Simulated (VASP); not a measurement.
All values below come from PBEsol GGA, VASP's PBE PAW potentials (set 64) (plane waves; VASP).

A VASP calculation is set up with these files.

File POSCAR:
```
NbTl3Se4
1
   -3.8991800000     3.8991800000     3.8991800000
    3.8991800000    -3.8991800000     3.8991800000
    3.8991800000     3.8991800000    -3.8991800000
Nb Tl Se
1 3 4
Direct
  0.0000000000   0.0000000000   0.0000000000
  0.5000000000   0.5000000000   0.0000000000
  0.0000000000   0.5000000000   0.5000000000
  0.5000000000   0.0000000000   0.5000000000
  0.6497000000   0.6497000000   0.6497000000
  0.3503000000   0.0000000000   0.0000000000
  0.0000000000   0.0000000000   0.3503000000
  0.0000000000   0.3503000000   0.0000000000
```

File KPOINTS:
```
Automatic
0
Gamma
  3 3 3
0 0 0
```

**INCAR**
```
ALGO = Normal
EDIFF = 1E-6
ENCUT = 300
GGA = PS
ISIF = 2
ISMEAR = 0
LASPH = .TRUE.
LCHARG = .FALSE.
LMAXMIX = 4
LREAL = .FALSE.
LWAVE = .FALSE.
NELM = 100
PREC = Accurate
SIGMA = 0.01
SYSTEM = NbTl3Se4
```

POTCAR, in this order: Nb_sv Tl_d Se (PBE.64 set). Program: vasp_std.

What VASP printed:

OSZICAR:
```
       N       E                     dE             d eps       ncg     rms          rms(c)
DAV:   1     0.385745797731E+03    0.38575E+03   -0.27910E+04   392   0.994E+02
DAV:   2    -0.917759601138E+01   -0.39492E+03   -0.38499E+03   425   0.280E+02
DAV:   3    -0.389812676310E+02   -0.29804E+02   -0.29488E+02   488   0.734E+01
DAV:   4    -0.403473197886E+02   -0.13661E+01   -0.13599E+01   560   0.133E+01
DAV:   5    -0.403708711680E+02   -0.23551E-01   -0.23517E-01   491   0.165E+00    0.113E+01
DAV:   6    -0.387840543444E+02    0.15868E+01   -0.84299E+00   520   0.110E+01    0.606E+00
DAV:   7    -0.384174390385E+02    0.36662E+00   -0.30916E+00   507   0.634E+00    0.422E+00
DAV:   8    -0.383351243361E+02    0.82315E-01   -0.45439E-01   448   0.273E+00    0.128E+00
DAV:   9    -0.383383315187E+02   -0.32072E-02   -0.57596E-02   491   0.989E-01    0.436E-01
DAV:  10    -0.383371933744E+02    0.11381E-02   -0.55530E-03   512   0.360E-01    0.154E-01
DAV:  11    -0.383372600153E+02   -0.66641E-04   -0.94053E-04   483   0.141E-01    0.408E-02
DAV:  12    -0.383372776470E+02   -0.17632E-04   -0.74309E-05   552   0.330E-02    0.268E-02
DAV:  13    -0.383372721157E+02    0.55313E-05   -0.33056E-05   483   0.325E-02    0.720E-03
DAV:  14    -0.383372724874E+02   -0.37166E-06   -0.30120E-06   368   0.990E-03
   1 F= -.38337272E+02 E0= -.38337272E+02  d E =-.478346E-91
```

**OUTCAR**
```
------------------------ aborting loop because EDIFF is reached ----------------------------------------
  FORCE on cell =-STRESS in cart. coord.  units (eV):
  Direction    XX          YY          ZZ          XY          YZ          ZX
  --------------------------------------------------------------------------------------
  Total        1.1219656      1.1219656      1.1219656      0.0000000     -0.0000000      0.0000000
  in kB        7.5807168      7.5807168      7.5807168      0.0000000     -0.0000000      0.0000000
  external PRESSURE =       7.5807168 kB  Pullay stress =       0.0000000 kB
  volume of cell :      237.13
      direct lattice vectors                 reciprocal lattice vectors
    -3.899180000  3.899180000  3.899180000     0.000000000  0.128232090  0.128232090
     3.899180000 -3.899180000  3.899180000     0.128232090  0.000000000  0.128232090
     3.899180000  3.899180000 -3.899180000     0.128232090  0.128232090  0.000000000
 POSITION                                       TOTAL-FORCE (eV/Angst)
 -----------------------------------------------------------------------------------
      0.00000      0.00000      0.00000        -0.000000      0.000000     -0.000000
      0.00000      0.00000      3.89918        -0.000000      0.000000     -0.000000
      3.89918      0.00000      0.00000        -0.000000      0.000000     -0.000000
      0.00000      3.89918      0.00000        -0.000000      0.000000     -0.000000
      2.53330      2.53330      2.53330        -0.362985     -0.362985     -0.362985
     -1.36588      1.36588      1.36588        -0.362985      0.362985      0.362985
      1.36588      1.36588     -1.36588         0.362985      0.362985     -0.362985
      1.36588     -1.36588      1.36588         0.362985     -0.362985      0.362985
 -----------------------------------------------------------------------------------
    total drift:                               -0.000003     -0.000003     -0.000005
  FREE ENERGIE OF THE ION-ELECTRON SYSTEM (eV)
  ---------------------------------------------------
  free  energy   TOTEN  =       -38.3372724874 eV

  energy  without entropy=      -38.3372724874  energy(sigma->0) =      -38.33727249
```
(Selected blocks of OUTCAR.)

At this cut-off the stress carries a Pulay error, which pulls relaxed volumes low.

The structure comes from a computed database's NbTl3Se4 entry (I-43m); how it stands against other phases isn't given here. The cell was not relaxed at this level, and its volume differs by -5.9 % from the start's.
